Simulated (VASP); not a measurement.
An input for the unnamed code (written as the equivalent of a VASP run, and not itself run):

Unnamed-code input:
```yaml
crystal:
  lattice:
    - [0.0000000, 3.2445000, 3.2445000]
    - [3.2445000, 0.0000000, 3.2445000]
    - [3.2445000, 3.2445000, 0.0000000]
  atoms:
    - { symbol: Sn, position: [0.0000000, 0.0000000, 0.0000000] }
    - { symbol: Sn, position: [0.2500000, 0.2500000, 0.2500000] }
kpoints:
  mp_grid: { grid: [6, 6, 6] }
hamiltonian:
  xc: rpbe
  pseudopotentials: { kind: paw }
scf:
  occupations: { method: gaussian, width: 0.05 }
  max_iter: 100
relax:
  max_steps: 60
  f_tol: 0.01
  cell: {}
output: { forces: true, stress: true, eigenvalues: true }
```

**Question.** Write the VASP files for the same calculation (RPBE).

**Answer.** This is not unique; one that fits is 
### INCAR
```
! general
SYSTEM  = Sn
PREC    = Accurate
ENCUT   = 520
LREAL   = F
LASPH   = T

! electronic loop
EDIFF   = 1E-6
NELM    = 100
ALGO    = Normal
LMAXMIX = 4

! smearing
ISMEAR  = 0
SIGMA   = 0.05

! functional
GGA     = RP

! ions
IBRION  = 2
NSW     = 60
ISIF    = 3
EDIFFG  = -0.01

! output
LWAVE   = F
LCHARG  = F
```

KPOINTS:
```
Automatic mesh
0
Gamma
6 6 6
0 0 0
```

### POSCAR
```
Sn
1.0
  0.0000000000   3.2445000000   3.2445000000
  3.2445000000   0.0000000000   3.2445000000
  3.2445000000   3.2445000000   0.0000000000
Sn
2
direct
  0.0000000000   0.0000000000   0.0000000000
  0.2500000000   0.2500000000   0.2500000000
```

POTCAR, in this order: Sn_d (PBE.64 set). Program: vasp_std.

The two are equivalent in intent, not identical: each code has its own PAW files, so the cut-off isn't converted (ENCUT is set for VASP's; basis.ecutwfc is left out, and the unnamed code then takes the one that its files recommend); the unnamed code stops its SCF on the density residual and VASP on the energy change (EDIFF).

The compound is Sn in the diamond structure, grey tin, stable below 13 °C. This run relaxes it. Symmetry was kept, so distortions that lower it aren't found.
